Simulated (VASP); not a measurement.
Calculation: PBEsol GGA, VASP's PBE PAW potentials (set 64) (plane waves; VASP 6.6.1).

VASP input:

KPOINTS:
```
k-points along high-symmetry lines
15
Line-mode
Reciprocal
  0.000000   0.000000   0.000000 ! GAMMA
  0.000000   0.500000   0.000000 ! X

  0.000000   0.500000   0.000000 ! X
  0.500000   0.500000   0.000000 ! M

  0.500000   0.500000   0.000000 ! M
  0.000000   0.000000   0.000000 ! GAMMA

  0.000000   0.000000   0.000000 ! GAMMA
  0.500000   0.500000   0.500000 ! R

  0.500000   0.500000   0.500000 ! R
  0.000000   0.500000   0.000000 ! X

  0.500000   0.500000   0.500000 ! R
  0.500000   0.500000   0.000000 ! M
```

**INCAR**
```
SYSTEM = WO3
PREC = Accurate
ENCUT = 520
EDIFF = 1E-7
NELM = 100
ALGO = Normal
LREAL = .FALSE.
LASPH = .TRUE.
ISMEAR = 0
SIGMA = 0.05
GGA = PS
LMAXMIX = 6
LWAVE = .FALSE.
LCHARG = .FALSE.
LORBIT = 11
ICHARG = 11
```

File POSCAR:
```
WO3
1
    3.8082372614    -0.0000000000    -0.0000000000
   -0.0000000000     3.8082372614    -0.0000000000
    0.0000000000     0.0000000000     3.8082372614
W O
1 3
Direct
  0.0000000000   0.0000000000   0.0000000000
  0.0000000000   0.0000000000   0.5000000000
  0.5000000000   0.0000000000   0.0000000000
  0.0000000000   0.5000000000   0.0000000000
```

POTCAR, in this order: W_sv O (PBE.64 set). Program: vasp_std. Read from the step before: CHGCAR.

What VASP printed:

### OSZICAR
```
       N       E                     dE             d eps       ncg     rms          rms(c)
DAV:   1     0.288551764823E+03    0.28855E+03   -0.17606E+04  3600   0.166E+03
DAV:   2    -0.182859866831E+02   -0.30684E+03   -0.29487E+03  4388   0.443E+02
DAV:   3    -0.361682974779E+02   -0.17882E+02   -0.17085E+02  4296   0.104E+02
DAV:   4    -0.365092326434E+02   -0.34094E+00   -0.34021E+00  3964   0.153E+01
DAV:   5    -0.365166889751E+02   -0.74563E-02   -0.74538E-02  4248   0.219E+00
DAV:   6    -0.365169817748E+02   -0.29280E-03   -0.29280E-03  4216   0.389E-01
DAV:   7    -0.365169907285E+02   -0.89537E-05   -0.89537E-05  4332   0.699E-02
DAV:   8    -0.365169911165E+02   -0.38801E-06   -0.38802E-06  3920   0.139E-02
DAV:   9    -0.365169911378E+02   -0.21269E-07   -0.21234E-07  3520   0.311E-03
   1 F= -.36516991E+02 E0= -.36516991E+02  d E =-.189730E-14
```

OUTCAR:
```
 val. band max:        1.5109694784   @ k =   0.5000   0.5000   0.5000

 cond. band min:       2.0542578391   @ k =   0.0000   0.0000   0.0000



 k-point     1 :       0.0000    0.0000    0.0000
  band No.  band energies     occupation
      1     -73.3048      2.00000
      2     -37.4919      2.00000
      3     -37.4919      2.00000
      4     -37.4919      2.00000
      5     -16.8714      2.00000
      6     -16.0656      2.00000
      7     -16.0656      2.00000
      8      -1.6340      2.00000
      9      -1.6340      2.00000
     10      -1.6340      2.00000
     11       0.3115      2.00000
     12       0.3115      2.00000
     13       0.3115      2.00000
     14       0.4420      2.00000
     15       0.4420      2.00000
     16       0.4420      2.00000
     17       2.0543      0.00000
     18       2.0543      0.00000
     19       2.0543      0.00000
     20       7.0924      0.00000

 k-point     2 :       0.0000    0.0357    0.0000
  band No.  band energies     occupation
      1     -73.3048      2.00000
      2     -37.4929      2.00000
      3     -37.4919      2.00000
      4     -37.4919      2.00000
      5     -16.8643      2.00000
      6     -16.0650      2.00000
      7     -16.0567      2.00000
      8      -1.6739      2.00000
      9      -1.6359      2.00000
     10      -1.6359      2.00000
     11       0.2651      2.00000
     12       0.2651      2.00000
     13       0.3076      2.00000
     14       0.3893      2.00000
     15       0.4240      2.00000
     16       0.4240      2.00000
     17       2.0550      0.00000
     18       2.1369      0.00000
     19       2.1369      0.00000
     20       7.0957      0.00000

 k-point     3 :       0.0000    0.0714    0.0000
  band No.  band energies     occupation
      1     -73.3048      2.00000
      2     -37.4957      2.00000
      3     -37.4917      2.00000
      4     -37.4917      2.00000
      5     -16.8441      2.00000
      6     -16.0642      2.00000
...
```

The density is held fixed in this step, so its total energy and stress have no physical meaning. Unless said otherwise, spin-orbit coupling is left out, though it shifts the bands of the heavy elements here.

The structure comes from a computed database's WO3 entry (Pm-3m); how it stands against other phases isn't given here. It was relaxed first.
